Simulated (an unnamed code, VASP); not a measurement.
# TeWS: VASP beside the unnamed code

The input INCAR:

```
SYSTEM = TeWS
PREC = Accurate
ENCUT = 520
EDIFF = 1E-6
ISMEAR = 0
SIGMA = 0.1
LREAL = .False.
LASPH = .True.
NELM = 100
ALGO = Fast
ISIF = 2
LWAVE = .False.
LCHARG = .True.
LDIPOL = .True.
IDIPOL = 3
DIPOL = 0.5 0.5 0.500
GGA = PE
IVDW = 12
LELF = .True.
LVHAR = .True.
LVACPOTAV = .True.
NBANDS = 20
```

File KPOINTS:

```
regular mesh
0
Gamma
  6 6 1
  0 0 0
```

POSCAR

```
TeWS
1.0
    3.6562947200      0.0000000000      0.0000000000
   -1.8281473600      3.1664441112      0.0000000000
    0.0000000000      0.0000000000     32.0000000000
W S Te
1 1 1
Direct
    0.0000000000      0.0000000000      0.5000000000
    0.3333333333      0.6666666667      0.5536345182
    0.3333333333      0.6666666667      0.4463654818
```

Input for the unnamed code:

```yaml
crystal:
  lattice:
    - [3.65629472, 0.0, 0.0]
    - [-1.82814736, 3.1664441112, 0.0]
    - [0.0, 0.0, 32.0]
  atoms:
    - { symbol: W, position: [0.0, 0.0, 0.5] }
    - { symbol: S, position: [0.3333333333, 0.6666666667, 0.5536345182] }
    - { symbol: Te, position: [0.3333333333, 0.6666666667, 0.4463654818] }
  periodic: [true, true, false]
basis:
  ecutwfc: 420
kpoints:
  mp_grid: { grid: [6, 6, 1] }
hamiltonian:
  xc: pbe
  dispersion: d3bj
scf:
  occupations: { method: gaussian, width: 0.1 }
output:
  forces: true
  stress: true
  eigenvalues: true
```

The cell was built by a generator and needn't be a form met in nature.

Alike in both runs: task single point; functional PBE; dispersion D3(BJ); k mesh 6 × 6 × 1; occupations gaussian, width 0.1 eV; no spin polarisation.

|  | VASP | unnamed code |
| --- | --- | --- |
| version | VASP 6.6.1 | unnamed code |
| potentials or method | VASP PAW PBE potentials, release 64 (W_sv, S, Te) | scalar-relativistic, plane waves, PAW |
| plane-wave cutoff (eV) | 520 | 420 |
| valence electrons in the cell | 26 | 36 |

|  | VASP | unnamed code | unnamed code less VASP |
| --- | --- | --- | --- |
| gap on the k mesh at the Fermi level (eV) | 0.77 | 0.78 | +0.003 |
| least direct gap on the mesh (eV) | 0.87 | 0.87 | +0.001 |
| rms of the force components (eV/Å) | 0.763 | 0.756 | -0.0075 |

Atom by atom the forces differ by 0.008 eV/Å (rms over components). With one functional, cell and mesh, what is left measures potentials, basis and numerics. The two sets of potentials don't hold the same shells in valence. The unnamed code warned: «dispersion_switch_in_reach».

Caveats: spin-orbit coupling is left out, which moves the levels of the heavy elements. PBE gaps usually lie below the measured ones, often by a third to a half.

How long it took:

|  | VASP | unnamed code |
| --- | --- | --- |
| wall time | not given | 6 s |
| run on | 1 core | 1 thread |
| processor | Intel Xeon Platinum 8488C (Sapphire Rapids) | Intel Xeon Platinum 8375C (Ice Lake) |
| launch command | `mpirun -np 1 vasp_std > vasp.out` | `dft run input.yaml --threads 1 --pin off --max-ram 3072MiB --backend cpu --events-out ev --progress --plain --runs-dir out` |

Each time is that of a single run on a host shared with other jobs, which can slow it. A run may also have computed things that aren't shown. The unnamed code was a development build. These times show the scale of the cost.
